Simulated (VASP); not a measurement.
Calculation: PBE GGA, VASP's PBE PAW potentials (set 64) (plane waves; VASP).

VASP input:

POSCAR:
```
W
2.7565020
 -0.5883427619   0.5720503740   0.5714993133
  0.5883427619  -0.5720503740   0.5714993133
  0.5883427619   0.5720503740  -0.5714993133
W
1
Direct
  0.0000000000   0.0000000000   0.0000000000
```

File KPOINTS:
```
Automatic mesh
0
Gamma
15 15 15
0 0 0
```

### INCAR
```
! general
SYSTEM  = W
PREC    = Accurate
ENCUT   = 400   ! plane-wave cut-off (eV)
LREAL   = F
LASPH   = T   ! aspherical one-centre terms

! electronic loop
EDIFF   = 1E-6   ! SCF stop (eV)
NELM    = 100   ! most electronic steps
ALGO    = Normal   ! blocked Davidson
LMAXMIX = 6   ! l cut-off of mixed one-centre charges

! smearing
ISMEAR  = 1   ! Methfessel-Paxton
SIGMA   = 0.1   ! width (eV)

! functional
GGA     = PE   ! PBE

! ions
ISIF    = 2   ! forces and stress, cell fixed

! output
LWAVE   = F
LCHARG  = F
```

POTCAR, in this order: W_sv (PBE.64 set). Program: vasp_std.

Output

### OSZICAR
```
       N       E                     dE             d eps       ncg     rms          rms(c)
DAV:   1     0.643615710403E+02    0.64362E+02   -0.68247E+03 11382   0.122E+03
DAV:   2    -0.122609038338E+02   -0.76622E+02   -0.73919E+02 12122   0.294E+02
DAV:   3    -0.135690895233E+02   -0.13082E+01   -0.12962E+01 12854   0.390E+01
DAV:   4    -0.135758323177E+02   -0.67428E-02   -0.67423E-02 12187   0.301E+00
DAV:   5    -0.135758853391E+02   -0.53021E-04   -0.53022E-04 12644   0.270E-01    0.203E+01
DAV:   6    -0.130781710490E+02    0.49771E+00   -0.59363E-01 12113   0.102E+01    0.800E+00
DAV:   7    -0.129489514383E+02    0.12922E+00   -0.31004E-01 12636   0.694E+00    0.658E-01
DAV:   8    -0.129445668706E+02    0.43846E-02   -0.35478E-03 11686   0.873E-01    0.848E-02
DAV:   9    -0.129445742500E+02   -0.73794E-05   -0.81935E-05 13052   0.114E-01    0.533E-02
DAV:  10    -0.129445713345E+02    0.29155E-05   -0.13441E-05 12221   0.530E-02    0.113E-02
DAV:  11    -0.129445719303E+02   -0.59577E-06   -0.18431E-07  6565   0.522E-03
   1 F= -.12944572E+02 E0= -.12944602E+02  d E =0.892858E-04
```

OUTCAR:
```
------------------------ aborting loop because EDIFF is reached ----------------------------------------
  FORCE on cell =-STRESS in cart. coord.  units (eV):
  Direction    XX          YY          ZZ          XY          YZ          ZX
  --------------------------------------------------------------------------------------
  Total       -0.4919307      0.3877247      0.4222282      0.0000000      0.0000000      0.0000000
  in kB      -48.9101666     38.5494998     41.9800018      0.0000000      0.0000000      0.0000000
  external PRESSURE =      10.5397783 kB  Pullay stress =       0.0000000 kB
  volume of cell :       16.11
      direct lattice vectors                 reciprocal lattice vectors
    -1.621768000  1.576858000  1.575339000     0.000000000  0.317086256  0.317392003
     1.621768000 -1.576858000  1.575339000     0.308305504  0.000000000  0.317392003
     1.621768000  1.576858000 -1.575339000     0.308305504  0.317086256  0.000000000
 POSITION                                       TOTAL-FORCE (eV/Angst)
 -----------------------------------------------------------------------------------
      0.00000      0.00000      0.00000         0.000000     -0.000000     -0.000000
 -----------------------------------------------------------------------------------
    total drift:                                0.000000     -0.000000      0.000000
  FREE ENERGIE OF THE ION-ELECTRON SYSTEM (eV)
  ---------------------------------------------------
  free  energy   TOTEN  =       -12.9445719303 eV

  energy  without entropy=      -12.9446612161  energy(sigma->0) =      -12.94460169
```
(Selected blocks of OUTCAR.)

The compound is W in the bcc structure. The cell was not relaxed at this level, and the lattice is strained from cubic to body-centred orthorhombic (Immm).
